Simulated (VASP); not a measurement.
# BAs (F-43m) in VASP: a series of runs, part 2 of 2

VASP 6.6.1. Earlier steps stand in the parts before.

## Step 3: Relaxation of cell and atoms, LDA

Input file INCAR:

```
PREC = Accurate ; ENCUT = 600
EDIFF = 1E-7 ; ISMEAR = 0
SIGMA = 0.02 ; LREAL = False
LASPH = True ; NELM = 100
ALGO = Normal ; ISIF = 3
LWAVE = False ; LCHARG = False
GGA = CA ; IBRION = 2
NSW = 90 ; EDIFFG = -0.005
```

Input file KPOINTS:

```
Automatic mesh
0
Gamma
  12 12 12
```

Input file POSCAR:

```
BAs
1.0
    0.0000000000      2.3885000000      2.3885000000
    2.3885000000      0.0000000000      2.3885000000
    2.3885000000      2.3885000000      0.0000000000
B As
1 1
Direct
    0.0000000000      0.0000000000      0.0000000000
    0.2500000000      0.2500000000      0.2500000000
```

Potentials or basis: VASP PAW LDA potentials, release 64 (B, As).

On the command line:

```
$ cat potpaw_LDA.64/B/POTCAR potpaw_LDA.64/As/POTCAR > POTCAR
$ mpirun -np 1 vasp_std > vasp.out
```

OUTCAR:

```text
PREC = Accurate
   ENCUT = 600
   EDIFF = 1E-7
   ISMEAR = 0
   LREAL = False
   LASPH = True
   NELM = 100
   ISIF = 3
   GGA = CA
   IBRION = 2
   NSW = 90
   EDIFFG = -0.005

 ion  position               nearest neighbor table
   1  0.000  0.000  0.000-   2 2.07   2 2.07   2 2.07   2 2.07
   2  0.250  0.250  0.250-   1 2.07   1 2.07   1 2.07   1 2.07

  LATTYP: Found a face centered cubic cell.
 ALAT       =     4.7770000000

  Lattice vectors:

 A1 = (   0.0000000000,   2.3885000000,   2.3885000000)
 A2 = (   2.3885000000,   0.0000000000,   2.3885000000)
 A3 = (   2.3885000000,   2.3885000000,   0.0000000000)

Analysis of symmetry for initial positions (statically):
=====================================================================
 Subroutine PRICEL returns:
 Original cell was already a primitive cell.

 Routine SETGRP: Setting up the symmetry group for a
 face centered cubic supercell.

 Subroutine GETGRP returns: Found 24 space group operations
 (whereof 24 operations were pure point group operations)
 out of a pool of 48 trial point group operations.

The static configuration has the point symmetry T_d .

Analysis of symmetry for dynamics (positions and initial velocities):
=====================================================================
 Subroutine PRICEL returns:
 Original cell was already a primitive cell.

 Routine SETGRP: Setting up the symmetry group for a
 face centered cubic supercell.

 Subroutine GETGRP returns: Found 24 space group operations
 (whereof 24 operations were pure point group operations)
 out of a pool of 48 trial point group operations.

The dynamic configuration has the point symmetry T_d .

 Subroutine INISYM returns: Found 24 space group operations
 (whereof 24 operations are pure point group operations),
 and found     1 'primitive' translations

----------------------------------------------------------------------------------------

                                     Primitive cell

  volume of cell :      27.2525

  direct lattice vectors                    reciprocal lattice vectors
     0.000000000  2.388500000  2.388500000    -0.209336404  0.209336404  0.209336404
     2.388500000  0.000000000  2.388500000     0.209336404 -0.209336404  0.209336404
     2.388500000  2.388500000  0.000000000     0.209336404  0.209336404 -0.209336404

  length of vectors
     3.377849094  3.377849094  3.377849094     0.362581287  0.362581287  0.362581287

  position of ions in fractional coordinates (direct lattice)
     0.000000000  0.000000000  0.000000000
     0.250000000  0.250000000  0.250000000

  ion indices of the primitive-cell ions
   primitive index   ion index
                 1           1
                 2           2

----------------------------------------------------------------------------------------

 KPOINTS: Automatic mesh

Automatic generation of k-mesh.
 Grid dimensions read from file:
 generate k-points for:   12   12   12

 Generating k-lattice:

  Cartesian coordinates                     Fractional coordinates (reciprocal lattice)
    -0.017444700  0.017444700  0.017444700     0.083333333  0.000000000  0.000000000
     0.017444700 -0.017444700  0.017444700     0.000000000  0.083333333  0.000000000
     0.017444700  0.017444700 -0.017444700     0.000000000  0.000000000  0.083333333

[... 46 lines left out ...]
 SYSTEM =  unknown system
   PREC   = accura    normal or accurate (medium, high low for compatibility)
   ISTART =      0    job   : 0-new  1-cont  2-samecut
   ICHARG =      2    charge: 1-file 2-atom 10-const
   ISPIN  =      1    spin polarized calculation?
   LNONCOLLINEAR =      F non collinear calculations
   LSORBIT =      F    spin-orbit coupling
   LASPH  =      T    aspherical Exc in radial PAW
   ENCUT  =  600.0 eV  44.10 Ry    6.64 a.u.   6.75  6.75  6.75*2*pi/ulx,y,z
   NELM   =    100;   NELMIN=  2; NELMDL= -5     # of ELM steps
   EDIFF  = 0.1E-06   stopping-criterion for ELM
   LREAL  =      F    real-space projection
   EDIFFG = -.5E-02   stopping-criterion for IOM
   NSW    =     90    number of steps for IOM
   IBRION =      2    ionic relax: 0-MD 1-quasi-New 2-CG
   NFREE  =      1    steps in history (QN), initial steepest desc. (CG)
   ISIF   =      3    stress and relaxation
   ISYM   =      2    0-nonsym 1-usesym 2-fastsym
   POTIM  = 0.5000    time-step for ionic-motion
   TEBEG  =    0.0;   TEEND  =   0.0 temperature during run
   PSTRESS=    0.0 pullay stress
   NELECT =       8.0000    total number of electrons
   NUPDOWN=      -1.0000    fix difference up-down
   EMIN   =  10.00;   EMAX   =-10.00  energy-range for DOS
   EFERMI =   0.00;   METHOD = LEGACY
   ISMEAR =     0;   SIGMA  =   0.02  broadening in eV -4-tet -1-fermi 0-gaus
   EFERMI_NEDOS =   21; number of points for ismear=-14 and -15
   IALGO  =     38    algorithm
   IMIX   =      4    mixing-type and parameters
     AMIX     =   0.40;   BMIX     =  1.00
     AMIX_MAG =   1.60;   BMIX_MAG =  1.00
  volume/ion in A,a.u.               =      13.63        91.95
  Fermi-wavevector in a.u.,A,eV,Ry     =   1.088018  2.056057 16.106360  1.183784
  Thomas-Fermi vector in A             =   2.224191
   LORBIT       =      0    0 simple, 1 ext, 2 COOP (PROOUT), +10 PAW based schemes
   GGA     = CA    functional components
   LHFCALC =     F    Hartree Fock is set to
   AEXX    =    0.0000 exact exchange contribution
   IVDW    =     0    specifies the selected vdW correction
   LEPSILON=     F    determine dielectric tensor
   LRPA    =     F    only Hartree local field effects (RPA)
 conjugate gradient relaxation of ions
 non-spin polarized calculation
 Gauss-broadening in eV      SIGMA  =   0.02
  energy-cutoff  :      600.00
  volume of cell :       27.25
 maximum number of plane-waves:       941
   NGX = 13   NGY = 13   NGZ = 13

--------------------------------------- Ionic step        1  -------------------------------------------

 number of electron       8.0000000 magnetization

 Free energy of the ion-electron system (eV)
  ---------------------------------------------------
  ext. energy  EPLUGINS =         0.00000000
  ---------------------------------------------------
  free energy    TOTEN  =       -12.92203359 eV

  energy without entropy =      -12.92203359  energy(sigma->0) =      -12.92203359

------------------------ aborting loop because EDIFF is reached ----------------------------------------

  FORCE on cell =-STRESS in cart. coord.  units (eV):
  Direction    XX          YY          ZZ          XY          YZ          ZX
  --------------------------------------------------------------------------------------
  -------------------------------------------------------------------------------------
  Total       -0.5259518     -0.5259518     -0.5259518     -0.0000000      0.0000000     -0.0000000
  in kB      -30.9208025    -30.9208025    -30.9208025     -0.0000000      0.0000000     -0.0000000
  external PRESSURE =     -30.9208025 kB  Pullay stress =       0.0000000 kB
[... 59 lines left out ...]
--------------------------------------- Ionic step        3  -------------------------------------------

 number of electron       8.0000000 magnetization

 Free energy of the ion-electron system (eV)
  ---------------------------------------------------
  ext. energy  EPLUGINS =         0.00000000
  ---------------------------------------------------
  free energy    TOTEN  =       -12.92783921 eV

  energy without entropy =      -12.92783921  energy(sigma->0) =      -12.92783921

 E-fermi :   6.5214     XC(G=0): -10.8753

 val. band max:        6.4053178565   @ k =   0.0000   0.0000   0.0000
 cond. band min:       7.5140689680   @ k =   0.4167   0.4167   0.0000
 fundamental gap:      1.1087511115
 Fermi energy:         6.5213688407

 k-point     1 :       0.0000    0.0000    0.0000
  band No.  band energies     occupation
      1      -9.1708      2.00000
      2       6.4053      2.00000
      3       6.4053      2.00000
      4       6.4053      2.00000
      5       9.6832      0.00000
      6       9.6832      0.00000
      7       9.6832      0.00000
      8      11.3793      0.00000
[... 243 lines left out ...]
 k-point    24 :      -0.4167    0.1667    0.0000
  band No.  band energies     occupation
      1      -5.9351      2.00000
      2      -2.0965      2.00000
      3       2.3921      2.00000
      4       4.0153      2.00000
      5       9.6463      0.00000
      6      11.9946      0.00000
      7      12.4678      0.00000
      8      15.6233      0.00000

 [... further k-points ...]

------------------------ aborting loop because EDIFF is reached ----------------------------------------

  FORCE on cell =-STRESS in cart. coord.  units (eV):
  Direction    XX          YY          ZZ          XY          YZ          ZX
  --------------------------------------------------------------------------------------
  -------------------------------------------------------------------------------------
  Total       -0.0009694     -0.0009694     -0.0009694      0.0000000      0.0000000      0.0000000
  in kB       -0.0582505     -0.0582505     -0.0582505      0.0000000      0.0000000      0.0000000
  external PRESSURE =      -0.0582505 kB  Pullay stress =       0.0000000 kB
[... 17 lines left out ...]
  FREE ENERGIE OF THE ION-ELECTRON SYSTEM (eV)
  ---------------------------------------------------
  free  energy   TOTEN  =       -12.9278392118 eV

  energy  without entropy=      -12.9278392118  energy(sigma->0) =      -12.92783921

 reached required accuracy - stopping structural energy minimisation
```

CONTCAR:

```text
BAs
   1.00000000000000
     0.0000000000000000    2.3711477026825727    2.3711477026825727
     2.3711477026825727    0.0000000000000000    2.3711477026825727
     2.3711477026825727    2.3711477026825727   -0.0000000000000000
  B               As
     1     1
Direct
     0.0000000000000000    0.0000000000000000    0.0000000000000000
     0.2500000000000000    0.2500000000000000    0.2500000000000000

  0.00000000E+00  0.00000000E+00  0.00000000E+00
  0.00000000E+00  0.00000000E+00  0.00000000E+00
```

Run time: 29 s. Hardware: 1 thread of Intel Xeon Platinum 8375C at 2.90GHz (Ice Lake), shared host; peak memory 0.16 GiB.

What came out:

* Free energy: -12.9278 eV
* Relaxed volume: 13.33 Å³/atom
* Relaxed cell: a = 3.353 Å, b = 3.353 Å, c = 3.353 Å, α = 60.00°, β = 60.00°, γ = 60.00°
* Space group after relaxing (to 0.05 Å): F-43m (No. 216)
* Energy gained by relaxing: 2.9 meV/atom
* Ionic steps: 3
* Pressure after relaxing: 0.0 GPa
* Band gap on the k mesh: 1.11 eV, indirect (least direct gap 3.28 eV)

The path:
| step | energy change (eV) | largest force (eV/Å) | pressure (GPa) | volume (Å³) |
| --- | --- | --- | --- | --- |
| 1 | 0.0000 | 0.0000 | -3.09 | 27.25 |
| 2 | -0.0025 | 0.0000 | 2.50 | 26.23 |
| 3 | -0.0058 | 0.0000 | -0.01 | 26.66 |

Final structure:
```
B As
1.0
     0.00000    2.37115    2.37115
     2.37115    0.00000    2.37115
     2.37115    2.37115    0.00000
B As
1 1
Direct
  0.00000 0.00000 0.00000
  0.25000 0.25000 0.25000
```

Levels at points of the mesh, in eV from the valence-band top:
```tsv
k point	band 1	band 2	band 3	band 4	band 5	band 6	band 7	band 8
(0.00, 0.00, 0.00)	-15.58	0.00	0.00	0.00	3.28	3.28	3.28	4.97
(0.50, 0.00, 0.00)	-12.64	-8.92	-1.85	-1.85	2.82	4.78	4.78	8.74
(0.50, 0.50, 0.00)	-11.33	-8.55	-4.17	-4.17	1.32	1.39	11.44	11.44
```

A k mesh can miss the band edges. LDA gaps usually lie below the measured ones, often by a third to a half.
